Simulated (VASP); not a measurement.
Computed with PBE GGA, VASP's PBE PAW potentials (set 64) (plane waves; VASP).

A VASP calculation is set up with these files.

### INCAR
```
SYSTEM  =  Dy
PREC  =  Accurate; ENCUT  =  480; LREAL  =  .FALSE.
LASPH  =  .TRUE.
EDIFF  =  1E-7; NELM  =  100; ALGO  =  Normal
LMAXMIX  =  6
ISMEAR  =  1; SIGMA  =  0.1
GGA  =  PE
IBRION  =  2; NSW  =  40; ISIF  =  3
EDIFFG  =  -0.01; PSTRESS  =  300
LWAVE  =  .FALSE.; LCHARG  =  .FALSE.
```

File KPOINTS:
```
Automatic mesh
0
Gamma
10 10 6
0 0 0
```

**POSCAR**
```
Dy
1
    1.8149381532    -3.1435648876    -0.0000000000
    1.8149381532     3.1435648876    -0.0000000000
   -0.0000000000    -0.0000000000     5.5907981528
Dy
2
Direct
  0.3333330000   0.6666670000   0.2500000000
  0.6666670000   0.3333330000   0.7500000000
```

POTCAR, in this order: Dy_3 (PBE.64 set). Program: vasp_std.

The 4f electrons are frozen in the core of the lanthanide potential, so 4f levels and their magnetism are missing. Energy and stress use the plane-wave basis of the starting cell.

Predict the energy per atom (σ→0), volume per atom, band gap (on the k-mesh).

```json
{
  "energy per atom (σ→0)": "-3.782 eV/atom",
  "band gap (on the k-mesh)": "none (metal, semimetal or under 0.01 eV)",
  "volume_per_atom": "21.32 Å³/atom"
}
```

File OSZICAR:
```
...
DAV:   2    -0.757018192177E+01    0.11204E-01   -0.30171E-02  1711   0.188E+00    0.419E-01
DAV:   3    -0.756456051256E+01    0.56214E-02   -0.13034E-02  2152   0.113E+00    0.145E-01
DAV:   4    -0.756461579309E+01   -0.55281E-04   -0.58437E-04  1826   0.200E-01    0.114E-01
DAV:   5    -0.756464343218E+01   -0.27639E-04   -0.84998E-05  1586   0.803E-02    0.168E-02
DAV:   6    -0.756463954879E+01    0.38834E-05   -0.10332E-05  2205   0.331E-02    0.139E-02
DAV:   7    -0.756463708459E+01    0.24642E-05   -0.18434E-06  1831   0.128E-02    0.129E-03
DAV:   8    -0.756463714541E+01   -0.60825E-07   -0.10181E-07   862   0.356E-03
  11 F= 0.41960064E+00 E0= 0.41948159E+00  d E =-.195007E-02
```

The compound is Dy in the hcp structure. This run relaxes it under an external pressure of 30 GPa, where hcp is hypothetical: real Dy changes to other close-packed stackings well below that pressure. F and E0 in the last line of OSZICAR include the pressure–volume term, which the energy per atom leaves out. Symmetry was kept, so distortions that lower it aren't found.
